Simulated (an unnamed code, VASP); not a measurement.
# SiC: VASP beside the unnamed code, part 2 of 2

Aim: how closely do two programs agree when they are given the same cell, functional and k mesh? The cell is taken from a series of runs on this material, whose earlier steps may have relaxed, scaled, displaced or heated it; both programs get it as it stands.

VASP 6.6.1 and the unnamed code.

So far: The starting structure; the unnamed code: zone-centre phonons, PBE.

### Step 3. VASP: zone-centre phonons, PBE

Level of this step: PBE; plane waves and PAW (Si, C) (VASP).

The same cell, functional, mesh and smearing now go to VASP, with its own data sets.

Lines of VASP's logs that name or quote its potential files are left out.

File INCAR:

```
SYSTEM = SiC
PREC = Accurate
ENCUT = 600
EDIFF = 1E-08
NELM = 120
ISMEAR = 1
SIGMA = 0.2
LREAL = .FALSE.
ALGO = Normal
GGA = PE
NBANDS = 10
LORBIT = 11
LWAVE = .FALSE.
LCHARG = .FALSE.
ISIF = 2
IBRION = 8
LASPH = .TRUE.
GGA_COMPAT = .FALSE.
KPAR = 2
```

File POSCAR:

```
SiC
1.0
    0.0000000000      2.0280444018      2.0280444018
    2.0280444018      0.0000000000      2.0280444018
    2.0280444018      2.0280444018      0.0000000000
Si C
1 1
Direct
    0.0000000000      0.0000000000      0.0000000000
    0.5000000000      0.5000000000      0.5000000000
```

File KPOINTS:

```
Automatic mesh
0
Gamma
20 20 20
0 0 0
```

The projector-augmented-wave data sets are Si and C (PBE family, release 64).

On the command line:

```console
> mpirun -np 2 vasp_std
```

Numbers of over 12 decimals in the logs are rounded to 6 here.

What it wrote:

```text
[banner, memory and clock lines left out]
running    2 mpi-ranks, on    1 nodes
 distrk:  each k-point on    1 cores,    2 groups
 distr:  one band on    1 cores,    1 groups

 POSCAR found type information on POSCAR SiC
 POSCAR found :  2 types and       2 ions
 LDA part: xc-table for (Slater+PW92), standard interpolation
 POSCAR, INCAR and KPOINTS ok, starting setup
 FFT: planning ... GRIDC
 FFT: planning ... GRID_SOFT
 FFT: planning ... GRID
 WAVECAR not read
 entering main loop
       N       E                     dE             d eps       ncg     rms          rms(c)
DAV:   1     0.398332646116E+01    0.39833E+01   -0.45344E+03  5456   0.782E+02
DAV:   2    -0.144543209045E+02   -0.18438E+02   -0.17252E+02  6676   0.113E+02
DAV:   3    -0.149756180595E+02   -0.52130E+00   -0.52037E+00  6200   0.156E+01
DAV:   4    -0.149771290740E+02   -0.15110E-02   -0.15108E-02  6304   0.955E-01
DAV:   5    -0.149771323789E+02   -0.33049E-05   -0.33036E-05  6140   0.393E-02    0.813E+00
DAV:   6    -0.135962232894E+02    0.13809E+01   -0.49601E+00  5296   0.109E+01    0.346E+00
DAV:   7    -0.135760007428E+02    0.20223E-01   -0.31507E-01  6548   0.352E+00    0.141E+00
DAV:   8    -0.135761554990E+02   -0.15476E-03   -0.62456E-03  5694   0.602E-01    0.344E-01
DAV:   9    -0.135763623352E+02   -0.20684E-03   -0.10234E-03  6294   0.236E-01    0.127E-01
DAV:  10    -0.135763839710E+02   -0.21636E-04   -0.37888E-05  6570   0.500E-02    0.173E-02
DAV:  11    -0.135763841253E+02   -0.15430E-06   -0.96368E-06  5944   0.180E-02    0.177E-03
DAV:  12    -0.135763839136E+02    0.21170E-06   -0.22914E-07  6342   0.426E-03    0.882E-04
DAV:  13    -0.135763839188E+02   -0.52422E-08   -0.21971E-09  4240   0.317E-04
   1 F= -.13576384E+02 E0= -.13576228E+02  d E =-.468963E-03
 Linear response reoptimize wavefunctions to high precision
DAV:   1    -0.135763839243E+02   -0.54499E-08   -0.50994E-10  4894   0.157E-04
DAV:   2    -0.135763839243E+02   -0.68212E-11   -0.19591E-11  3130   0.397E-05
 Linear response DOF=           2
 Linear response progress:
  Degree of freedom:   1/  2
       N       E                     dE             d eps       ncg     rms          rms(c)
RMM:   1    -0.134425307991E-01   -0.13443E-01    0.96440E-03 29204   0.807E-01
RMM:   2    -0.129647802041E-01    0.47775E-03   -0.31947E-04 19827   0.142E-01    0.104E-01
RMM:   3    -0.129591263687E-01    0.56538E-05   -0.94280E-05 20337   0.601E-02    0.544E-02
RMM:   4    -0.131151141418E-01   -0.15599E-03   -0.65316E-05 20065   0.501E-02    0.114E-02
RMM:   5    -0.131076272603E-01    0.74869E-05   -0.11350E-06 20872   0.969E-03    0.103E-03
RMM:   6    -0.131067771052E-01    0.85016E-06   -0.13109E-08 21403   0.699E-04    0.529E-04
RMM:   7    -0.131050905916E-01    0.16865E-05   -0.53556E-09 21829   0.357E-04    0.112E-04
RMM:   8    -0.131053331127E-01   -0.24252E-06   -0.34759E-09 22604   0.588E-05    0.113E-05
RMM:   9    -0.131052825199E-01    0.50593E-07   -0.37868E-09 22769   0.320E-05    0.138E-06
RMM:  10    -0.131052870864E-01   -0.45665E-08   -0.39129E-09 20503   0.210E-05    0.596E-07
 first order change of Fermi-energy  -0.20781E-03
 force on displaced ion       1 direction 1 :  -4.641   0.000   0.000
 Linear response progress:
  Degree of freedom:   2/  2
       N       E                     dE             d eps       ncg     rms          rms(c)
RMM:   1    -0.125440347643E+00   -0.12544E+00    0.45257E-02 28438   0.198E+00
RMM:   2    -0.123985537948E+00    0.14548E-02   -0.22360E-03 19928   0.376E-01    0.203E-01
RMM:   3    -0.124122392915E+00   -0.13685E-03   -0.68371E-04 19153   0.171E-01    0.966E-02
RMM:   4    -0.125377968009E+00   -0.12556E-02   -0.48998E-04 19342   0.141E-01    0.208E-02
RMM:   5    -0.125452315593E+00   -0.74348E-04   -0.64910E-06 21030   0.210E-02    0.195E-03
RMM:   6    -0.125463795893E+00   -0.11480E-04   -0.89873E-08 21509   0.188E-03    0.105E-03
RMM:   7    -0.125462176021E+00    0.16199E-05   -0.25208E-08 21870   0.588E-04    0.111E-04
RMM:   8    -0.125462426546E+00   -0.25052E-06   -0.21469E-08 22733   0.101E-04    0.584E-05
RMM:   9    -0.125462169168E+00    0.25738E-06   -0.23640E-08 22823   0.745E-05    0.271E-06
RMM:  10    -0.125462174434E+00   -0.52662E-08   -0.23036E-08 22876   0.511E-05    0.147E-06
 first order change of Fermi-energy   0.22176E-02
 force on displaced ion       2 direction 1 :  -4.644   0.000   0.000
 Linear response finished
```

OUTCAR, selected parts (step 3):

```text
ion  position               nearest neighbor table
   1  0.000  0.000  0.000-   2 2.03   2 2.03   2 2.03   2 2.03   2 2.03   2 2.03
   2  0.500  0.500  0.500-   1 2.03   1 2.03   1 2.03   1 2.03   1 2.03   1 2.03

  LATTYP: Found a face centered cubic cell.
 ALAT       =     4.0560888036

 Subroutine GETGRP returns: Found 48 space group operations
 (whereof 48 operations were pure point group operations)

The static configuration has the point symmetry O_h .

 Found    256 irreducible k-points:

   k-points           NKPTS =    256   k-points in BZ     NKDIM =    256   number of bands    NBANDS=     10

   dimension x,y,z NGX =    24 NGY =   24 NGZ =   24
   dimension x,y,z NGXF=    48 NGYF=   48 NGZF=   48

   ENCUT  =  600.0 eV  44.10 Ry    6.64 a.u.   5.73  5.73  5.73*2*pi/ulx,y,z

   NELECT =       8.0000    total number of electrons

 k-points in reciprocal lattice and weights: Automatic mesh
   0.00000000  0.00000000  0.00000000       0.000
   0.05000000  0.00000000  0.00000000       0.001
   0.10000000  0.00000000  0.00000000       0.001
   0.15000000  0.00000000  0.00000000       0.001
   0.20000000  0.00000000  0.00000000       0.001
   0.25000000  0.00000000  0.00000000       0.001
   0.30000000  0.00000000  0.00000000       0.001
   0.35000000  0.00000000  0.00000000       0.001
   0.40000000  0.00000000  0.00000000       0.001
[...]
-0.30000000  0.50000000  0.20000000       0.002
  -0.25000000  0.50000000  0.25000000       0.001

 average (electrostatic) potential at core
       1 -78.1071       2 -41.7397

  Total        0.0001783      0.0001783      0.0001783     -0.0000000     -0.0000000     -0.0000000
  in kB        0.0171267      0.0171267      0.0171267     -0.0000000     -0.0000000     -0.0000000
  external PRESSURE =       0.0171267 kB  Pullay stress =       0.0000000 kB

  energy-cutoff  :      600.00
  volume of cell :       16.68
      direct lattice vectors                 reciprocal lattice vectors
     0.000000000  2.028044402  2.028044402    -0.246542926  0.246542926  0.246542926
     2.028044402  0.000000000  2.028044402     0.246542926 -0.246542926  0.246542926
     2.028044402  2.028044402  0.000000000     0.246542926  0.246542926 -0.246542926

 POSITION                                       TOTAL-FORCE (eV/Angst)
 -----------------------------------------------------------------------------------
      0.00000      0.00000      0.00000         0.000000      0.000000      0.000000
      2.02804      2.02804      2.02804        -0.000000     -0.000000      0.000000
 -----------------------------------------------------------------------------------
    total drift:                               -0.000000     -0.000000      0.000000

 Eigenvectors and eigenvalues of the dynamical matrix
 ----------------------------------------------------

   1 f  =   11.613897 THz    72.972268 2PiTHz  387.397908 cm-1    48.031197 meV
             X         Y         Z           dx          dy          dz
      0.000000  0.000000  0.000000    -0.547217    0.000000    0.000000
      2.028044  2.028044  2.028044     0.836991    0.000000    0.000000

   2 f  =   11.613897 THz    72.972268 2PiTHz  387.397908 cm-1    48.031197 meV
             X         Y         Z           dx          dy          dz
      0.000000  0.000000  0.000000     0.000000   -0.547217    0.000000
      2.028044  2.028044  2.028044     0.000000    0.836991    0.000000

   3 f  =   11.613897 THz    72.972268 2PiTHz  387.397908 cm-1    48.031197 meV
             X         Y         Z           dx          dy          dz
      0.000000  0.000000  0.000000     0.000000    0.000000   -0.547217
      2.028044  2.028044  2.028044     0.000000    0.000000    0.836991

   4 f/i=    0.001396 THz     0.008769 2PiTHz    0.046552 cm-1     0.005772 meV
             X         Y         Z           dx          dy          dz
      0.000000  0.000000  0.000000    -0.836991    0.000000    0.000000
      2.028044  2.028044  2.028044    -0.547217    0.000000    0.000000

   5 f/i=    0.001396 THz     0.008769 2PiTHz    0.046552 cm-1     0.005772 meV
             X         Y         Z           dx          dy          dz
      0.000000  0.000000  0.000000     0.000000    0.836991    0.000000
      2.028044  2.028044  2.028044     0.000000    0.547217    0.000000

   6 f/i=    0.001396 THz     0.008769 2PiTHz    0.046552 cm-1     0.005772 meV
             X         Y         Z           dx          dy          dz
      0.000000  0.000000  0.000000     0.000000    0.000000    0.836991
      2.028044  2.028044  2.028044     0.000000    0.000000    0.547217

 ELASTIC MODULI CONTR FROM IONIC RELAXATION (kBar)
 Direction    XX          YY          ZZ          XY          YZ          ZX
 --------------------------------------------------------------------------------
 XX           0.0000      0.0000      0.0000      0.0000      0.0000      0.0000
 YY           0.0000      0.0000      0.0000      0.0000      0.0000      0.0000
 ZZ           0.0000      0.0000      0.0000      0.0000      0.0000      0.0000
 XY           0.0000      0.0000      0.0000      0.0000      0.0000      0.0000
 YZ           0.0000      0.0000      0.0000      0.0000      0.0000      0.0000
 ZX           0.0000      0.0000      0.0000      0.0000      0.0000      0.0000
 --------------------------------------------------------------------------------
```

### Step 4. Comparison

Known differences besides the potentials themselves: VASP's run holds the zone centre alone; the cutoff is 420 eV in the unnamed code and 600 eV in VASP. Total energies have different zeros and are not compared.

Both answers:

| quantity | unnamed code | VASP | difference |
| --- | --- | --- | --- |
| optical mode 1 to 3 (cm⁻¹) | 386.3 | 387.4 | -0.29 % |

Modes are paired by rising frequency, not by their patterns, so a pair may set unlike modes beside each other; they are those without the splitting of longitudinal modes.

### Step 5. Outcome

```
r.m.s. difference of the optical zone-centre modes, each program's sorted by frequency (zone-centre phonons, PBE) : 1.1 cm⁻¹
```

**Reading.** The r.m.s. difference of the optical zone-centre modes, each program's sorted by frequency is 1.1 cm⁻¹ (zone-centre phonons, PBE). Such differences can come from data sets, numerical settings and the points named under the comparisons, not from the functional's error against experiment.

[Lines on the potential files, build, host, timing and source positions are cut from VASP's logs without a mark.]

[Logs are printed without paths, hosts, clocks, repeated set-up lines and the standing remarks that a program may print on its own settings, such as how far it seeks lower states.]

[Hosts, paths, dates, database ids (printed as entryN), source tags and the programs' standing remarks are cut or masked in the printed files.]

[VASP runs that did not converge can be left out without a line of their own.]
